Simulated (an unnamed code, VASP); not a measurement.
**La2Mg3 in VASP and in the unnamed code**

INCAR

```
PREC = Accurate
ENCUT = 600
EDIFF = 1E-6
ISMEAR = 0
SIGMA = 0.1
LREAL = F
LASPH = T
NELM = 100
ALGO = Normal
ISIF = 3
LWAVE = F
LCHARG = F
GGA = PE
IBRION = 2
NSW = 90
EDIFFG = -0.04
```

Contents of KPOINTS:

```
Automatic mesh
0
Gamma
  4 4 4
```

POSCAR

```
La2Mg3
1.0
    4.1167813200      0.0000000000      0.0000000000
    0.0000000000      4.1167813200      0.0000000000
    0.0000000000      0.0000000000      4.1167813200
La Mg
2 3
Direct
    0.0000000000      0.0000000000      0.0000000000
    0.5000000000      0.5000000000      0.5000000000
    0.0000000000      0.5000000000      0.5000000000
    0.5000000000      0.0000000000      0.5000000000
    0.5000000000      0.5000000000      0.0000000000
```

Input for the unnamed code:

```yaml
crystal:
  lattice:
    - [4.11678132, 0.0, 0.0]
    - [0.0, 4.11678132, 0.0]
    - [0.0, 0.0, 4.11678132]
  atoms:
    - { symbol: La, position: [0.0, 0.0, 0.0] }
    - { symbol: La, position: [0.5, 0.5, 0.5] }
    - { symbol: Mg, position: [0.0, 0.5, 0.5] }
    - { symbol: Mg, position: [0.5, 0.0, 0.5] }
    - { symbol: Mg, position: [0.5, 0.5, 0.0] }
basis:
  ecutwfc: 420
kpoints:
  mp_grid: { grid: [4, 4, 4] }
hamiltonian:
  xc: pbe
scf:
  occupations: { method: gaussian, width: 0.1 }
  lower_state_search: "off"
output:
  forces: true
  stress: true
  eigenvalues: true
relax:
  adjacent_minimum: "off"
  f_tol: 0.04
  max_steps: 70
  cell: { stress_tol: 0.4 }
```

Alike in both runs: task relaxation of cell and atoms; functional PBE; k mesh 4 × 4 × 4; occupations gaussian, width 0.1 eV; no spin polarisation.

```csv
,VASP,unnamed code
version,VASP 6.6.1,unnamed code
potentials or method,"VASP PAW PBE potentials, release 64 (La, Mg)","scalar-relativistic, plane waves, PAW"
plane-wave cutoff (eV),600,420
valence electrons in the cell,28,52
```

```tsv
	VASP	unnamed code	unnamed code less VASP
gap on the k mesh at the Fermi level, each at its own relaxed structure (eV)	none	none	-
relaxed volume (Å³/atom)	36.32	36.42	+0.097
relaxed cell length with the largest relative difference (Å)	5.663	5.668	+0.0050
energy change over the relaxation (meV/atom)	-4573	-4527	+45.2
```

A gap of «none» marks a metal or a gap that the smearing closes. The two sets of potentials don't hold the same shells in valence.

Caveats: the k mesh is coarse (spacing up to 0.38 Å⁻¹), so the values aren't converged; the volume moved by over 15 %. The runs have no spin-orbit coupling, so splittings on La are missing.

How long it took:

- unnamed code: 36 s of wall time on 1 thread of an Arm Neoverse V1, started by `dft run input.yaml --threads 1 --pin off --max-ram 2048MiB --backend cpu --events-out ev --progress --plain --runs-dir out`.

Each run was timed once on a host shared with other jobs, which can slow it. The unnamed code's time covers its whole relaxation, of 13 steps. The unnamed code was a development build.
